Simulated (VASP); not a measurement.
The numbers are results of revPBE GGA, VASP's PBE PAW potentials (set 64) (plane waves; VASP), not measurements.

VASP ran on this input.

**INCAR**
```
ALGO = Normal
EDIFF = 1E-7
ENCUT = 520
GGA = RE
ISIF = 2
ISMEAR = -5
LASPH = T
LCHARG = T
LEFG = T
LMAXMIX = 4
LORBIT = 11
LREAL = F
LWAVE = F
NEDOS = 601
NELM = 100
PREC = Accurate
SYSTEM = Mg3Sb2
```

**KPOINTS**
```
Automatic mesh
0
gamma
  6 6 4
0 0 0
```

### POSCAR
```
Mg3Sb2
1.0
  2.3186286670  -4.0159828219   0.0000000000
  2.3186286670   4.0159828219   0.0000000000
  0.0000000000   0.0000000000   7.3099470551
Mg Sb
3 2
Direct
  1.0000000000   0.0000000000   0.0000000000
  0.3333330000   0.6666670000   0.6336682870
  0.6666670000   0.3333330000   0.3663317130
  0.3333330000   0.6666670000   0.2268653524
  0.6666670000   0.3333330000   0.7731346476
```

POTCAR, in this order: Mg Sb (PBE.64 set). Program: vasp_std.

Output

File OUTCAR:
```
 ion  position               nearest neighbor table
   1  0.000  0.000  0.000-   4 3.15   5 3.15   5 3.15   4 3.15   5 3.15   4 3.15
   2  0.333  0.667  0.634-   5 2.86   5 2.86   5 2.86   4 2.97   3 3.31   3 3.31   3 3.31
   3  0.667  0.333  0.366-   4 2.86   4 2.86   4 2.86   5 2.97   2 3.31   2 3.31   2 3.31
   4  0.333  0.667  0.227-   3 2.86   3 2.86   3 2.86   2 2.97   1 3.15   1 3.15   1 3.15
   5  0.667  0.333  0.773-   2 2.86   2 2.86   2 2.86   3 2.97   1 3.15   1 3.15   1 3.15
  LATTYP: Found a hexagonal cell.
 ALAT       =     4.6372574784
 C/A-ratio  =     1.5763513432
 Subroutine PRICEL returns:
 Original cell was already a primitive cell.
 Subroutine GETGRP returns: Found 12 space group operations
The static configuration has the point symmetry D_3d.
The dynamic configuration has the point symmetry D_3d.
 Subroutine INISYM returns: Found 12 space group operations
 Subroutine IBZKPT returns following result:
 Found     24 irreducible k-points:

 Following reciprocal coordinates:
            Coordinates               Weight
  0.000000  0.000000  0.000000      1.000000
  0.166667  0.000000  0.000000      6.000000
  0.333333  0.000000  0.000000      6.000000
  0.500000  0.000000  0.000000      3.000000
  0.166667  0.166667  0.000000      6.000000
...
```

File OSZICAR:
```
       N       E                     dE             d eps       ncg     rms          rms(c)
DAV:   1     0.479535564240E+02    0.47954E+02   -0.51666E+03   576   0.100E+03
DAV:   2    -0.101217608101E+02   -0.58075E+02   -0.53251E+02   716   0.136E+02
DAV:   3    -0.140733695621E+02   -0.39516E+01   -0.38815E+01   744   0.370E+01
DAV:   4    -0.141497675343E+02   -0.76398E-01   -0.76333E-01   712   0.568E+00
DAV:   5    -0.141510049245E+02   -0.12374E-02   -0.12372E-02   708   0.885E-01    0.440E+00
DAV:   6    -0.136742540858E+02    0.47675E+00   -0.67600E-01   656   0.380E+00    0.274E+00
DAV:   7    -0.135796554369E+02    0.94599E-01   -0.48750E-01   672   0.338E+00    0.105E+00
DAV:   8    -0.135808193194E+02   -0.11639E-02   -0.24177E-02   628   0.988E-01    0.524E-02
DAV:   9    -0.135808722520E+02   -0.52933E-04   -0.60256E-04   696   0.186E-01    0.308E-02
DAV:  10    -0.135810063915E+02   -0.13414E-03   -0.19959E-04   628   0.883E-02    0.101E-02
DAV:  11    -0.135810332585E+02   -0.26867E-04   -0.45325E-05   628   0.407E-02    0.830E-03
DAV:  12    -0.135810362150E+02   -0.29565E-05   -0.83287E-06   688   0.168E-02    0.506E-03
DAV:  13    -0.135810369637E+02   -0.74871E-06   -0.14890E-06   640   0.720E-03    0.595E-04
DAV:  14    -0.135810369814E+02   -0.17699E-07   -0.35156E-07   668   0.341E-03
   1 F= -.13581037E+02 E0= -.13581037E+02  d E =0.000000E+00
```

File OUTCAR:
```
------------------------ aborting loop because EDIFF is reached ----------------------------------------
  FORCE on cell =-STRESS in cart. coord.  units (eV):
  Direction    XX          YY          ZZ          XY          YZ          ZX
  --------------------------------------------------------------------------------------
  Total       -0.0343254     -0.0343254      0.0299002      0.0000000      0.0000000      0.0000000
  in kB       -0.4039791     -0.4039792      0.3518979      0.0000000      0.0000000      0.0000000
  external PRESSURE =      -0.1520201 kB  Pullay stress =       0.0000000 kB
  volume of cell :      136.13
      direct lattice vectors                 reciprocal lattice vectors
     2.318628667 -4.015982822  0.000000000     0.215644707 -0.124502525  0.000000000
     2.318628667  4.015982822  0.000000000     0.215644707  0.124502525  0.000000000
     0.000000000  0.000000000  7.309947055     0.000000000  0.000000000  0.136799896
 POSITION                                       TOTAL-FORCE (eV/Angst)
 -----------------------------------------------------------------------------------
      0.00000      0.00000      0.00000        -0.000000     -0.000000     -0.000000
      2.31863      1.33866      4.63208         0.000000     -0.000000     -0.021522
      2.31863     -1.33866      2.67787        -0.000000     -0.000000      0.021522
      2.31863      1.33866      1.65837         0.000000     -0.000000     -0.026805
      2.31863     -1.33866      5.65157        -0.000000      0.000000      0.026805
 -----------------------------------------------------------------------------------
    total drift:                                0.000000      0.000000      0.000000
  FREE ENERGIE OF THE ION-ELECTRON SYSTEM (eV)
  ---------------------------------------------------
  free  energy   TOTEN  =       -13.5810369814 eV

  energy  without entropy=      -13.5810369814  energy(sigma->0) =      -13.58103698

 total charge

# of ion       s       p       d       tot
------------------------------------------
    1        0.146   0.091   0.017   0.254
    2        0.176   0.124   0.021   0.322
    3        0.176   0.124   0.021   0.322
    4        1.115   1.397   0.011   2.523
    5        1.115   1.397   0.011   2.523
--------------------------------------------------
tot          2.729   3.134   0.081   5.943

 Electric field gradients after diagonalization (V/A^2)
 (convention: |V_zz| > |V_xx| > |V_yy|)
----------------------------------------------------------------------
 ion       V_xx      V_yy      V_zz     asymmetry (V_yy - V_xx)/ V_zz
----------------------------------------------------------------------
   1      -0.642    -0.642     1.284       0.000
   2      -0.601    -0.601     1.203       0.000
   3      -0.601    -0.601     1.203       0.000
   4     -17.352   -17.352    34.704       0.000
   5     -17.352   -17.352    34.704       0.000
```
(Selected blocks of OUTCAR.)

OUTCAR:
```
 val. band max:        4.2630476304   @ k =   0.0000   0.0000   0.0000

 cond. band min:       4.5415647165   @ k =   0.5000   0.0000   0.2500


 Fermi energy:         4.2719511668

 k-point     1 :       0.0000    0.0000    0.0000
  band No.  band energies     occupation
      1      -5.8594      2.00000
      2      -4.6866      2.00000
      3      -0.4900      2.00000
      4       3.1654      2.00000
      5       3.1654      2.00000
      6       3.8452      2.00000
      7       3.8452      2.00000
      8       4.2630      2.00000
      9       5.2123      0.00000
     10       5.4007      0.00000
     11       7.2497      0.00000
     12       7.2497      0.00000

 k-point     2 :       0.1667    0.0000    0.0000
  band No.  band energies     occupation
      1      -5.6810      2.00000
      2      -4.5884      2.00000
      3      -0.2601      2.00000
      4       1.8262      2.00000
      5       2.5773      2.00000
      6       2.7387      2.00000
      7       3.7978      2.00000
      8       3.9923      2.00000
      9       5.8611      0.00000
     10       6.3301      0.00000
     11       7.1030      0.00000
     12       7.5755      0.00000

 k-point     3 :       0.3333    0.0000    0.0000
  band No.  band energies     occupation
      1      -5.2158      2.00000
      2      -4.4201      2.00000
      3       0.2272      2.00000
      4       0.4931      2.00000
      5       1.1945      2.00000
      6       2.2119      2.00000
      7       3.0491      2.00000
      8       3.5167      2.00000
      9       4.9545      0.00000
     10       6.3173      0.00000
     11       6.7150      0.00000
     12       7.2487      0.00000

 k-point     4 :       0.5000    0.0000    0.0000
  band No.  band energies     occupation
      1      -4.8331      2.00000
      2      -4.4364      2.00000
      3      -0.2753      2.00000
      4       0.5980      2.00000
      5       1.1284      2.00000
      6       2.0126      2.00000
...
```

Unless said otherwise, spin-orbit coupling is left out, though it shifts the bands of the heavy elements here.

The compound is Mg3Sb2 in the a-la2o3 structure. It was relaxed first.
